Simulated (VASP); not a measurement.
Method: SCAN meta-GGA, VASP's PBE PAW potentials (set 64) (plane waves; VASP).

A VASP calculation is set up with these files.

KPOINTS:
```
Automatic mesh
0
gamma
  8 8 5
0 0 0
```

INCAR:
```
SYSTEM = MnSb
PREC = Accurate
ENCUT = 520
EDIFF = 1E-6
NELM = 100
ALGO = Normal
LREAL = .FALSE.
LASPH = .TRUE.
ISMEAR = 1
SIGMA = 0.1
METAGGA = SCAN
LMIXTAU = .TRUE.
LMAXMIX = 4
ISPIN = 2
MAGMOM = 3.8 3.8 -0.2 -0.2
LORBIT = 10
LWAVE = .FALSE.
LCHARG = .FALSE.
IBRION = 2
ISIF = 3
NSW = 60
EDIFFG = -0.02
```

POSCAR:
```
MnSb
1
    2.0694564500    -3.5844037975     0.0000000000
    2.0694564500     3.5844037975     0.0000000000
    0.0000000000     0.0000000000     5.7056136645
Mn Sb
2 2
Direct
  1.0000000000   1.0000000000   0.5000000000
  1.0000000000   1.0000000000   1.0000000000
  0.3333330000   0.6666670000   0.2500000000
  0.6666670000   0.3333330000   0.7500000000
```

POTCAR, in this order: Mn_pv Sb (PBE.64 set). Program: vasp_std.

The resulting files:

### OSZICAR
```
       N       E                     dE             d eps       ncg     rms          rms(c)
DAV:   1     0.229760108208E+03    0.22976E+03   -0.19718E+04  3520   0.141E+03
DAV:   2    -0.100863176232E+03   -0.33062E+03   -0.31979E+03  3188   0.391E+02
DAV:   3    -0.118455974447E+03   -0.17593E+02   -0.17063E+02  3760   0.971E+01
DAV:   4    -0.118872885283E+03   -0.41691E+00   -0.41544E+00  3456   0.143E+01
DAV:   5    -0.118881187944E+03   -0.83027E-02   -0.83003E-02  3642   0.241E+00    0.148E+01
DAV:   6    -0.115573437726E+03    0.33078E+01   -0.31992E+01  3356   0.625E+01    0.183E+01
DAV:   7    -0.111890434198E+03    0.36830E+01   -0.68399E+00  3224   0.316E+01    0.576E+00
DAV:   8    -0.112168648235E+03   -0.27821E+00   -0.11038E+00  3284   0.875E+00    0.342E+00
DAV:   9    -0.112017411826E+03    0.15124E+00   -0.99753E-01  3150   0.721E+00    0.178E+00
DAV:  10    -0.112201737555E+03   -0.18433E+00   -0.24025E-01  3186   0.403E+00    0.973E-01
DAV:  11    -0.112286205887E+03   -0.84468E-01   -0.37827E-01  3136   0.484E+00    0.475E-01
DAV:  12    -0.112290184720E+03   -0.39788E-02   -0.42797E-02  3268   0.159E+00    0.193E-01
DAV:  13    -0.112295067435E+03   -0.48827E-02   -0.16411E-02  3142   0.107E+00    0.114E-01
DAV:  14    -0.112295041761E+03    0.25674E-04   -0.27485E-02  3128   0.134E+00    0.873E-02
DAV:  15    -0.112295328038E+03   -0.28628E-03   -0.27338E-02  3128   0.126E+00    0.952E-02
DAV:  16    -0.112293563691E+03    0.17643E-02   -0.52680E-03  3186   0.522E-01    0.373E-02
DAV:  17    -0.112293511894E+03    0.51797E-04   -0.18294E-03  3162   0.298E-01    0.280E-02
DAV:  18    -0.112293543275E+03   -0.31381E-04   -0.34884E-04  3234   0.137E-01    0.252E-02
DAV:  19    -0.112293465385E+03    0.77891E-04   -0.11375E-04  3166   0.781E-02    0.111E-02
DAV:  20    -0.112293432977E+03    0.32408E-04   -0.43524E-05  3172   0.553E-02    0.448E-03
DAV:  21    -0.112293434450E+03   -0.14734E-05   -0.21823E-05  3168   0.372E-02    0.207E-03
DAV:  22    -0.112293428109E+03    0.63408E-05   -0.12690E-05  3160   0.296E-02    0.262E-03
DAV:  23    -0.112293427039E+03    0.10705E-05   -0.21787E-06  2438   0.125E-02    0.162E-03
DAV:  24    -0.112293428648E+03   -0.16089E-05   -0.74762E-07  1810   0.674E-03    0.118E-03
DAV:  25    -0.112293429156E+03   -0.50877E-06   -0.17004E-07  1614   0.352E-03
   1 F= -.11229343E+03 E0= -.11229304E+03  d E =-.112293E+03  mag=     7.3443
       N       E                     dE             d eps       ncg     rms          rms(c)
DAV:   1    -0.112296400107E+03   -0.29715E-02   -0.43639E-02  3312   0.239E+00    0.528E-01
DAV:   2    -0.112295369522E+03    0.10306E-02   -0.19949E-02  3376   0.174E+00    0.546E-01
DAV:   3    -0.112293873565E+03    0.14960E-02   -0.26319E-03  3320   0.642E-01    0.867E-02
DAV:   4    -0.112293827025E+03    0.46539E-04   -0.46081E-04  3540   0.154E-01    0.577E-02
DAV:   5    -0.112293748523E+03    0.78502E-04   -0.28595E-04  3276   0.154E-01    0.228E-02
DAV:   6    -0.112293740007E+03    0.85160E-05   -0.51240E-05  3146   0.563E-02    0.137E-02
DAV:   7    -0.112293736208E+03    0.37993E-05   -0.75773E-05  3150   0.591E-02    0.916E-03
DAV:   8    -0.112293714880E+03    0.21328E-04   -0.86351E-05  3138   0.609E-02    0.314E-03
DAV:   9    -0.112293711963E+03    0.29165E-05   -0.19042E-05  3136   0.297E-02    0.196E-03
DAV:  10    -0.112293710760E+03    0.12037E-05   -0.58925E-07  1656   0.629E-03    0.115E-03
DAV:  11    -0.112293710151E+03    0.60815E-06   -0.15096E-07  1590   0.295E-03
   2 F= -.11229371E+03 E0= -.11229335E+03  d E =-.280995E-03  mag=     7.3292
```

**OUTCAR**
```
------------------------ aborting loop because EDIFF is reached ----------------------------------------
  FORCE on cell =-STRESS in cart. coord.  units (eV):
  Direction    XX          YY          ZZ          XY          YZ          ZX
  --------------------------------------------------------------------------------------
  Total        0.0010195      0.0010195     -0.0643459     -0.0000000      0.0000000     -0.0000000
  in kB        0.0193372      0.0193372     -1.2204322     -0.0000000      0.0000000     -0.0000000
  external PRESSURE =      -0.3939193 kB  Pullay stress =       0.0000000 kB
  volume of cell :       84.47
      direct lattice vectors                 reciprocal lattice vectors
     2.068723370 -3.583134065  0.000000000     0.241694954 -0.139542644  0.000000000
     2.068723370  3.583134065  0.000000000     0.241694954  0.139542644  0.000000000
    -0.000000000  0.000000000  5.698001582     0.000000000  0.000000000  0.175500127
 POSITION                                       TOTAL-FORCE (eV/Angst)
 -----------------------------------------------------------------------------------
      2.06872     -3.58313      2.84900         0.000000      0.000000      0.000000
      2.06872     -3.58313      5.69800         0.000000     -0.000000      0.000000
      2.06872      1.19438      1.42450         0.000000      0.000000      0.000000
      2.06872     -1.19438      4.27350        -0.000000     -0.000000     -0.000000
 -----------------------------------------------------------------------------------
    total drift:                                0.000000     -0.000000     -0.000000
  FREE ENERGIE OF THE ION-ELECTRON SYSTEM (eV)
  ---------------------------------------------------
  free  energy   TOTEN  =      -112.2937101514 eV

  energy  without entropy=     -112.2926351128  energy(sigma->0) =     -112.29335181

 total charge

# of ion       s       p       d       tot
------------------------------------------
    1        0.307   6.234   4.974  11.516
    2        0.307   6.234   4.974  11.516
    3        1.130   1.306   0.040   2.475
    4        1.130   1.306   0.040   2.475
--------------------------------------------------
tot          2.873  15.080  10.029  27.982

 magnetization (x)

# of ion       s       p       d       tot
------------------------------------------
    1        0.046   0.036   3.679   3.761
    2        0.046   0.036   3.679   3.761
    3        0.018  -0.179   0.004  -0.157
    4        0.018  -0.179   0.004  -0.157
--------------------------------------------------
tot          0.128  -0.286   7.367   7.209

 reached required accuracy - stopping structural energy minimisation
```
(Selected blocks of OUTCAR.)

File CONTCAR:
```
MnSb
   1.00000000000000
     2.0687233695682488   -3.5831340648589771    0.0000000000000000
     2.0687233695682488    3.5831340648589771    0.0000000000000000
    -0.0000000000000000    0.0000000000000000    5.6980015816385725
  Mn              Sb
     2     2
Direct
     1.0000000000000000    0.0000000000000000    0.5000000000000000
     1.0000000000000000    0.0000000000000000    1.0000000000000000
     0.3333330000000032    0.6666669999999968    0.2500000000000000
     0.6666669999999968    0.3333330000000032    0.7500000000000000
```

The compound is MnSb in the NiAs type structure. This run relaxes it. Symmetry was kept, so distortions that lower it aren't found. The start is the result of an earlier pass.
